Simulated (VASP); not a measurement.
# GaSiBiB3 (an interface model) in VASP: notebook

The runs below take GaSiBiB3 (an interface model) through single point, with LDA.

All numbers are computed with VASP 6.6.1; they aren't measurements. Logs are shortened: lines on timing, memory, paths and dates and some standing lists are left out, and cuts for length are marked.

## (1) The crystal as given

The cell holds a interface, 12 atoms: a = 3.846 Å, b = 2.944 Å, c = 16.541 Å, α = 90.78°, β = 90.56°, γ = 88.98°.

The cell was built by a generator and needn't be a form met in nature.

## (2) Single point, LDA

INCAR reads:

```
PREC     = Accurate       # precision mode
ENCUT    = 520            # plane-wave cutoff, eV
EDIFF    = 1E-7           # SCF threshold, eV
ISMEAR   = -1             # smearing method
SIGMA    = 0.1            # smearing width, eV
LREAL    = False          # projectors in reciprocal space
LASPH    = True           # aspherical terms in the spheres
NELM     = 80             # most SCF steps
ALGO     = Fast           # electronic algorithm
ISIF     = 2              # what is computed and relaxed
LWAVE    = False          # write WAVECAR
LCHARG   = False          # write CHGCAR
NBANDS   = 53             # bands
```

KPOINTS reads:

```
regular mesh
0
Gamma
  4 5 1
```

POSCAR reads:

```
GaSiBiB3
1.0
   -3.8454240000      0.0335020000      0.0188400000
   -0.0264260000      2.9436290000      0.0203900000
    0.0793340000     -0.1088530000    -16.5402340000
B Bi Ga Si
6 2 2 2
Direct
    0.2327860954      0.3367950379      0.9149719370
    0.3876482446      0.6609173948      0.8465508649
    0.3635518866      0.4542631701      0.7356430836
    0.8750995412      0.6283398185      0.9016094769
    0.7414681052      0.3401000091      0.8052503307
    0.7849720200      0.5902160623      0.7276992803
    0.8032525058      0.6371304974      0.5589315343
    0.3220954141      0.1376679256      0.2399027926
    0.3363514570      0.1323744148      0.4465436206
    0.7949919510      0.6683304513      0.3486327283
    0.7986869291      0.6207118407      0.1427611953
    0.3300237018      0.1313824637      0.0806838969
```

Potentials or basis: VASP PAW LDA potentials, release 64 (B, Bi_d, Ga_d, Si).

On the command line:

```sh
$ cat potpaw_LDA.64/B/POTCAR potpaw_LDA.64/Bi_d/POTCAR potpaw_LDA.64/Ga_d/POTCAR potpaw_LDA.64/Si/POTCAR > POTCAR
$ mpirun -np 1 vasp_std > vasp.out
```

OUTCAR:

```text
PREC = Accurate
   ENCUT = 520
   EDIFF = 1E-7
   ISMEAR = -1
   LREAL = False
   LASPH = True
   NELM = 80
   ISIF = 2

 ion  position               nearest neighbor table
   1  0.233  0.337  0.915-   2 1.62   4 1.62
   2  0.388  0.661  0.847-   1 1.62   5 1.78   3 1.93   4 2.08
   3  0.364  0.454  0.736-   6 1.68   5 1.87   2 1.93
   4  0.875  0.628  0.902-   1 1.62   5 1.87   2 2.08
   5  0.741  0.340  0.805-   6 1.50   2 1.78   4 1.87   3 1.87
   6  0.785  0.590  0.728-   5 1.50   3 1.68   7 2.80
   7  0.803  0.637  0.559-   6 2.80   9 2.95   9 2.97   9 3.12   9 3.17
   8  0.322  0.138  0.240-  12 2.63  11 2.85  11 2.86  10 2.89  11 2.92  11 2.99  10 2.99  10 3.08
                            10 3.11   9 3.42
   9  0.336  0.132  0.447-  10 2.74  10 2.91   7 2.95   7 2.97   7 3.12   7 3.17   8 3.42
  10  0.795  0.668  0.349-   9 2.74   8 2.89   9 2.91   8 2.99   8 3.08   8 3.11
  11  0.799  0.621  0.143-  12 2.53  12 2.54  12 2.68  12 2.77   8 2.85   8 2.86   8 2.92   8 2.99

  12  0.330  0.131  0.081-  11 2.53  11 2.54   8 2.63  11 2.68  11 2.77

  LATTYP: Found a triclinic cell.
 ALAT       =     2.9438182307
 B/A-ratio  =     1.6310161692
 C/A-ratio  =     5.6188192141
 COS(alpha) =     0.0004965682
 COS(beta)  =     0.0135496669
 COS(gamma) =     0.5989210050

  Lattice vectors:

 A1 = (   0.0264260000,  -2.9436290000,  -0.0203900000)
 A2 = (  -3.8189980000,  -2.9101270000,  -0.0015500000)
 A3 = (   0.0793340000,  -0.1088530000, -16.5402340000)

Analysis of symmetry for initial positions (statically):
=====================================================================
 Subroutine PRICEL returns:
 Original cell was already a primitive cell.

 Routine SETGRP: Setting up the symmetry group for a
 triclinic supercell.

 Subroutine GETGRP returns: Found  1 space group operations
 (whereof  1 operations were pure point group operations)
 out of a pool of  2 trial point group operations.

The static configuration has the point symmetry C_1 .

Analysis of symmetry for dynamics (positions and initial velocities):
=====================================================================
 Subroutine PRICEL returns:
 Original cell was already a primitive cell.

 Routine SETGRP: Setting up the symmetry group for a
 triclinic supercell.

 Subroutine GETGRP returns: Found  1 space group operations
 (whereof  1 operations were pure point group operations)
 out of a pool of  2 trial point group operations.

The dynamic configuration has the point symmetry C_1 .

 Subroutine INISYM returns: Found  1 space group operations
 (whereof  1 operations are pure point group operations),
 and found     1 'primitive' translations

----------------------------------------------------------------------------------------

                                     Primitive cell

  volume of cell :     187.1997

  direct lattice vectors                    reciprocal lattice vectors
    -3.845424000  0.033502000  0.018840000    -0.260075650 -0.002326257 -0.001232124
    -0.026426000  2.943629000  0.020390000     0.002949150  0.339758590 -0.002221841
     0.079334000 -0.108853000-16.540234000    -0.000292601  0.000416188 -0.060462779

  length of vectors
     3.845616085  2.943818231 16.540782437     0.260088972  0.339778653  0.060464920

  position of ions in fractional coordinates (direct lattice)
     0.232786095  0.336795038  0.914971937
     0.387648245  0.660917395  0.846550865
     0.363551887  0.454263170  0.735643084
     0.875099541  0.628339819  0.901609477
     0.741468105  0.340100009  0.805250331
     0.784972020  0.590216062  0.727699280
     0.803252506  0.637130497  0.558931534
     0.322095414  0.137667926  0.239902793
     0.336351457  0.132374415  0.446543621
     0.794991951  0.668330451  0.348632728
     0.798686929  0.620711841  0.142761195
     0.330023702  0.131382464  0.080683897

  ion indices of the primitive-cell ions
   primitive index   ion index
                 1           1
                 2           2
                 3           3
                 4           4
                 5           5
                 6           6
                 7           7
                 8           8
                 9           9
                10          10
                11          11
                12          12

----------------------------------------------------------------------------------------

 KPOINTS: regular mesh

Automatic generation of k-mesh.
 Grid dimensions read from file:
 generate k-points for:    4    5    1

 Generating k-lattice:

  Cartesian coordinates                     Fractional coordinates (reciprocal lattice)
    -0.065018913 -0.000581564 -0.000308031     0.250000000  0.000000000  0.000000000
     0.000589830  0.067951718 -0.000444368     0.000000000  0.200000000 -0.000000000
    -0.000292601  0.000416188 -0.060462779     0.000000000  0.000000000  1.000000000

  Length of vectors
     0.065022243  0.067955731  0.060464920

  Shift w.r.t. Gamma in fractional coordinates (k-lattice)
     0.000000000  0.000000000  0.000000000

 Subroutine IBZKPT returns following result:
 ===========================================

 Found     11 irreducible k-points:

 Following reciprocal coordinates:
            Coordinates               Weight
  0.000000  0.000000  0.000000      1.000000
  0.250000  0.000000  0.000000      2.000000
  0.500000  0.000000  0.000000      1.000000
 -0.000000  0.200000 -0.000000      2.000000
  0.250000  0.200000 -0.000000      2.000000
  0.500000  0.200000 -0.000000      2.000000
 -0.250000  0.200000  0.000000      2.000000
 -0.000000  0.400000 -0.000000      2.000000
  0.250000  0.400000 -0.000000      2.000000
  0.500000  0.400000 -0.000000      2.000000
 -0.250000  0.400000 -0.000000      2.000000
   k-points           NKPTS =     11   k-points in BZ     NKDIM =     11   number of bands    NBANDS=     53
   number of dos      NEDOS =    301   number of ions     NIONS =     12
   total plane-waves  NPLWV =  90720
   dimension x,y,z NGX =    30 NGY =   24 NGZ =  126
   dimension x,y,z NGXF=    60 NGYF=   48 NGZF=  252
   ions per type =               6   2   2   2
   NGX,Y,Z   is equivalent  to a cutoff of  12.97, 13.55, 12.66 a.u.
   NGXF,Y,Z  is equivalent  to a cutoff of  25.94, 27.11, 25.33 a.u.
 SYSTEM =  unknown system
   PREC   = accura    normal or accurate (medium, high low for compatibility)
   ISTART =      0    job   : 0-new  1-cont  2-samecut
   ICHARG =      2    charge: 1-file 2-atom 10-const
   ISPIN  =      1    spin polarized calculation?
   LNONCOLLINEAR =      F non collinear calculations
   LSORBIT =      F    spin-orbit coupling
   LASPH  =      T    aspherical Exc in radial PAW
   ENCUT  =  520.0 eV  38.22 Ry    6.18 a.u.   7.15  5.47 30.75*2*pi/ulx,y,z
   NELM   =     80;   NELMIN=  2; NELMDL= -5     # of ELM steps
   EDIFF  = 0.1E-06   stopping-criterion for ELM
   LREAL  =      F    real-space projection
   EDIFFG = 0.1E-05   stopping-criterion for IOM
   NSW    =      0    number of steps for IOM
   IBRION =     -1    ionic relax: 0-MD 1-quasi-New 2-CG
   NFREE  =      0    steps in history (QN), initial steepest desc. (CG)
   ISIF   =      2    stress and relaxation
   ISYM   =      2    0-nonsym 1-usesym 2-fastsym
   POTIM  = 0.5000    time-step for ionic-motion
   TEBEG  =    0.0;   TEEND  =   0.0 temperature during run
   PSTRESS=    0.0 pullay stress
   NELECT =      82.0000    total number of electrons
   NUPDOWN=      -1.0000    fix difference up-down
   EMIN   =  10.00;   EMAX   =-10.00  energy-range for DOS
   EFERMI =   0.00;   METHOD = LEGACY
   ISMEAR =    -1;   SIGMA  =   0.10  broadening in eV -4-tet -1-fermi 0-gaus
   EFERMI_NEDOS =   21; number of points for ismear=-14 and -15
   IALGO  =     68    algorithm
   IMIX   =      4    mixing-type and parameters
     AMIX     =   0.40;   BMIX     =  1.00
     AMIX_MAG =   1.60;   BMIX_MAG =  1.00
  volume/ion in A,a.u.               =      15.60       105.27
  Fermi-wavevector in a.u.,A,eV,Ry     =   1.243305  2.349506 21.031988  1.545807
  Thomas-Fermi vector in A             =   2.377622
   LORBIT       =      0    0 simple, 1 ext, 2 COOP (PROOUT), +10 PAW based schemes
   GGA     = CA    functional components
   LHFCALC =     F    Hartree Fock is set to
   AEXX    =    0.0000 exact exchange contribution
   IVDW    =     0    specifies the selected vdW correction
   LEPSILON=     F    determine dielectric tensor
   LRPA    =     F    only Hartree local field effects (RPA)
 non-spin polarized calculation
 RMM-DIIS sequential band-by-band and
  energy-cutoff  :      520.00
  volume of cell :      187.20
 maximum number of plane-waves:      5102
 NGX is ok and might be reduce to    30
   NGX = 15   NGY = 11   NGZ = 61

 number of electron      82.0000009 magnetization

 Free energy of the ion-electron system (eV)
  ---------------------------------------------------
  ext. energy  EPLUGINS =         0.00000000
  ---------------------------------------------------
  free energy    TOTEN  =       -59.22859959 eV

  energy without entropy =      -59.09947865  energy(sigma->0) =      -59.16403912

 E-fermi :   6.4097     XC(G=0): -10.7728

 val. band max:        6.3826082082   @ k =   0.5000   0.4000  -0.0000
 cond. band min:       6.4579899252   @ k =   0.5000   0.2000  -0.0000
 fundamental gap:      0.0753817170
 Fermi energy:         6.4097230145

 k-point     1 :       0.0000    0.0000    0.0000
  band No.  band energies     occupation
      1     -17.3320      2.00000
      2     -17.2708      2.00000
      3     -16.8924      2.00000
      4     -16.8581      2.00000
      5     -16.7611      2.00000
      6     -16.7549      2.00000
[... 45 lines left out ...]
     52      11.7059      0.00000
     53      11.8178      0.00000
[... 558 lines left out ...]
     52       9.8922      0.00000
     53      10.4593      0.00000

------------------------ aborting loop because EDIFF is reached ----------------------------------------

  FORCE on cell =-STRESS in cart. coord.  units (eV):
  Direction    XX          YY          ZZ          XY          YZ          ZX
  --------------------------------------------------------------------------------------
  -------------------------------------------------------------------------------------
  Total       -4.3496523     -0.6995590      4.6559138     -1.4591309      4.7341077     -4.8459471
  in kB      -37.2271591     -5.9872817     39.8483441    -12.4881934     40.5175784    -41.4747730
  external PRESSURE =      -1.1220323 kB  Pullay stress =       0.0000000 kB

 VOLUME and BASIS-vectors are now :
 -----------------------------------------------------------------------------
  energy-cutoff  :      520.00
  volume of cell :      187.20
      direct lattice vectors                 reciprocal lattice vectors
    -3.845424000  0.033502000  0.018840000    -0.260075650 -0.002326257 -0.001232124
    -0.026426000  2.943629000  0.020390000     0.002949150  0.339758590 -0.002221841
     0.079334000 -0.108853000-16.540234000    -0.000292601  0.000416188 -0.060462779

 POSITION                                       TOTAL-FORCE (eV/Angst)
 -----------------------------------------------------------------------------------
     -0.83147      0.89960    -15.12260         1.594991     -1.310103     -1.356962
     -1.44098      1.86633    -13.98137        -1.346262      0.050368     -0.421278
     -1.35165      1.26928    -12.15160         0.271760      1.502452     -1.685159
     -3.31020      1.78077    -14.88353         0.776258     -0.651330      1.697723
     -2.79636      0.93831    -13.29813         1.278591     -0.781773     -2.956760
     -2.97642      1.68446    -12.00949        -2.450131      1.044120      4.351619
     -3.06134      1.84155     -9.21673        -0.595057     -0.089072     -1.406836
     -1.22320      0.38992     -3.95917         0.449680      0.071902     -1.095983
     -1.26149      0.35232     -7.37690         0.620343      0.070092      0.619917
     -3.04708      1.95600     -5.73786        -0.570677     -0.113817     -1.196303
     -3.07637      1.83836     -2.33360        -0.303451      0.013740      1.542170
     -1.26615      0.38902     -1.32563         0.273954      0.193421      1.907852
 -----------------------------------------------------------------------------------
    total drift:                               -0.000624      0.000523      0.000666

  FREE ENERGIE OF THE ION-ELECTRON SYSTEM (eV)
  ---------------------------------------------------
  free  energy   TOTEN  =       -59.2285995950 eV

  energy  without entropy=      -59.0994786454  energy(sigma->0) =      -59.16403912
```

Wall time 3.1 min (1 thread of Intel Xeon Platinum 8488C (Sapphire Rapids), shared host); peak memory 0.28 GiB.

Results:

```yaml
Free_energy: -59.2286 eV
Pressure: -0.1 GPa
Largest_force: 5.102 eV/Å
Band_gap_on_the_k_mesh: none (metal or under the smearing width)
```

Forces on the atoms (eV/Å):
```
B    1.595 -1.310 -1.357
B   -1.346  0.050 -0.421
B    0.272  1.502 -1.685
B    0.776 -0.651  1.698
B    1.279 -0.782 -2.957
B   -2.450  1.044  4.352
Bi  -0.595 -0.089 -1.407
Bi   0.450  0.072 -1.096
Ga   0.620  0.070  0.620
Ga  -0.571 -0.114 -1.196
Si  -0.303  0.014  1.542
Si   0.274  0.193  1.908
```

Stress tensor (GPa, compression positive):
```
-3.72 -1.25 -4.15
-1.25 -0.60  4.05
-4.15  4.05  3.98
```

Caveat: the k mesh is coarse (spacing up to 0.43 Å⁻¹), so the values aren't converged; spin-orbit coupling is left out, which moves the levels of the heavy elements.

## (3) Single point, LDA

INCAR reads:

```
  ALGO = Normal
  EDIFF = 1E-6
  ENCUT = 520
  GGA = CA
  ISIF = 2
  ISMEAR = -1
  LASPH = T
  LCHARG = T
  LELF = T
  LREAL = F
  LVHAR = T
  LWAVE = F
  NBANDS = 53
  NELM = 60
  PREC = Accurate
  SIGMA = 0.1
```

KPOINTS reads:

```
k-points
0
Gamma
  4 5 1
```

POSCAR reads:

```
GaSiBiB3
1.0
   -3.8454240000      0.0335020000      0.0188400000
   -0.0264260000      2.9436290000      0.0203900000
    0.0793340000     -0.1088530000    -16.5402340000
B Bi Ga Si
6 2 2 2
Direct
    0.2019767752      0.1801855573      0.8868571162
    0.4504056760      0.7791550899      0.8806280864
    0.4094472753      0.7366694984      0.7690095967
    0.8311451931      0.5965931812      0.8797645977
    0.6197390578      0.2503384095      0.8068027504
    0.9336843104      0.5681523740      0.7339356408
    0.7919764281      0.6446432931      0.5565899559
    0.3083834478      0.1451199339      0.2421036449
    0.3613036560      0.1158193878      0.4425390547
    0.7868914459      0.6881477111      0.3522732125
    0.8106426281      0.5836663442      0.1274684786
    0.3160298987      0.0974670173      0.0961330629
```

Potentials or basis: VASP PAW LDA potentials, release 64 (B, Bi_d, Ga_d, Si).

On the command line:

```sh
$ cat potpaw_LDA.64/B/POTCAR potpaw_LDA.64/Bi_d/POTCAR potpaw_LDA.64/Ga_d/POTCAR potpaw_LDA.64/Si/POTCAR > POTCAR
$ mpirun -np 1 vasp_std > vasp.out
```

It took 2.1 min on 1 thread of Intel Xeon Platinum 8488C (Sapphire Rapids), shared host; peak memory 0.29 GiB.

The run converged. Its results:

| Quantity | Value |
| --- | --- |
| Free energy | -61.2376 eV |
| Pressure | 2.7 GPa |
| Largest force | 5.286 eV/Å |
| Band gap on the k mesh | none (metal or under the smearing width) |

Forces on the atoms (eV/Å):
```
B    3.777  3.593 -0.728
B   -0.133 -1.924  0.432
B    0.356 -0.231  0.986
B   -4.815 -2.108 -0.555
B    0.481 -0.287  1.926
B    0.477  1.115 -1.510
Bi  -0.817 -0.187 -1.746
Bi   0.345  0.084 -2.247
Ga   1.252  0.274  0.244
Ga  -0.927 -0.254 -0.676
Si  -0.092  0.183  0.583
Si   0.096 -0.257  3.292
```

Stress tensor (GPa, compression positive):
```
-3.17  3.26  1.92
 3.26  4.86 -0.06
 1.92 -0.06  6.50
```

Levels at points of the mesh, in eV from the Fermi level:
| k point | band 38 | band 39 | band 40 | band 41 | band 42 | band 43 |
| --- | --- | --- | --- | --- | --- | --- |
| (0.00, 0.00, 0.00) | -0.96 | -0.64 | 0.40 | 0.97 | 1.41 | 1.51 |
| (0.50, 0.00, 0.00) | -1.11 | -0.26 | 0.67 | 1.74 | 1.89 | 2.68 |

Caveat: the k mesh is coarse (spacing up to 0.43 Å⁻¹), so the values aren't converged; spin-orbit coupling is left out, which moves the levels of the heavy elements.

## (4) Single point, LDA

INCAR reads:

```
  PREC = Accurate
  ENCUT = 520
  EDIFF = 1E-7
  ISMEAR = -1
  SIGMA = 0.1
  LREAL = F
  LASPH = T
  NELM = 80
  ALGO = Fast
  ISIF = 2
  LWAVE = F
  LCHARG = T
  GGA = CA
  LELF = T
  LVHAR = T
  NBANDS = 53
```

KPOINTS reads:

```
regular mesh
0
Gamma
  4 5 1
```

POSCAR reads:

```
GaSiBiB3
1.0
   -3.8454240000      0.0335020000      0.0188400000
   -0.0264260000      2.9436290000      0.0203900000
    0.0793340000     -0.1088530000    -16.5402340000
B Bi Ga Si
6 2 2 2
Direct
    0.0658611823      0.0912956755      0.8841196771
    0.5706927749      0.8583968891      0.9140430277
    0.3888165141      0.7119844126      0.7756983768
    0.9013019124      0.6128271332      0.8887686881
    0.6308326959      0.2793606716      0.7630596431
    0.0239621671      0.5898442329      0.7460094803
    0.7792623151      0.6544606099      0.5556858962
    0.3051178705      0.1555254220      0.2464075529
    0.3636128571      0.1087994258      0.4410434512
    0.7919262426      0.6919310038      0.3569610541
    0.8359570618      0.5493622979      0.1078704768
    0.3014241673      0.0399754077      0.0889923280
```

On the command line:

```sh
$ cat potpaw_LDA.64/B/POTCAR potpaw_LDA.64/Bi_d/POTCAR potpaw_LDA.64/Ga_d/POTCAR potpaw_LDA.64/Si/POTCAR > POTCAR
$ mpirun -np 1 vasp_std > vasp.out
```

Wall time 3.7 min (1 thread of Intel Xeon Platinum 8488C (Sapphire Rapids), shared host); peak memory 0.28 GiB.

The run converged. Its results:

```yaml
Free_energy: -61.2051 eV
Pressure: 3.6 GPa
Largest_force: 5.321 eV/Å
Band_gap_on_the_k_mesh: none (metal or under the smearing width)
```

Forces in eV/Å, atoms in the order of the input:
```
B   -2.301  1.129 -0.672
B    4.067  2.509  0.484
B   -2.662  4.563 -0.639
B   -1.459 -4.588  0.775
B   -1.724 -2.027  0.001
B    4.299 -1.408 -0.188
Bi  -0.783 -0.157 -1.451
Bi   0.387  0.088  0.160
Ga   1.467  0.380  0.118
Ga  -1.115 -0.335 -0.342
Si   0.848  0.019  0.038
Si  -1.024 -0.173  1.714
```

Stress tensor (GPa, compression positive):
```
 0.08  2.45 -0.05
 2.45  9.91 -0.57
-0.05 -0.57  0.84
```

Levels at points of the mesh, in eV from the Fermi level:
```csv
k point,band 37,band 38,band 39,band 40,band 41,band 42,band 43,band 44
"(0.00, 0.00, 0.00)",-1.69,-0.86,-0.66,-0.29,0.56,1.15,1.69,1.86
"(0.50, 0.00, 0.00)",-1.57,-0.79,0.02,0.22,0.34,1.45,2.28,3.01
```

Caveat: the k mesh is coarse (spacing up to 0.43 Å⁻¹), so the values aren't converged; spin-orbit coupling is left out, which moves the levels of the heavy elements.
